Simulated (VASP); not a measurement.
Consider the following.

```
CELL_PARAMETERS angstrom
      0.00000     2.16657     2.16657
      2.16657     0.00000     2.16657
      2.16657     2.16657     0.00000
ATOMIC_POSITIONS crystal
  Nb 0.00000 0.00000 0.00000
  N  0.50000 0.50000 0.50000
```

The numbers are results of PBEsol GGA, VASP's PBE PAW potentials (set 64) (plane waves; VASP 6.6.1), not measurements. Run with 520 eV cut-off, 14×14×14 Γ-centred mesh, first-order Methfessel-Paxton smearing of 0.10 eV, potentials Nb_sv N.

Question: Give the stress tensor in GPa (positive for a compressed cell).

Answer: 
```
11.07   0.00   0.00
 0.00  11.07   0.00
 0.00   0.00  11.07
```
The pressure is its mean diagonal, 11.07 GPa.

The compound is NbN in the rock salt structure, the cubic δ form, which competes with hexagonal ones. This cell is one point of a volume scan, at 0.97 of the reference volume. VASP warned that the highest band is occupied, so more bands are needed.
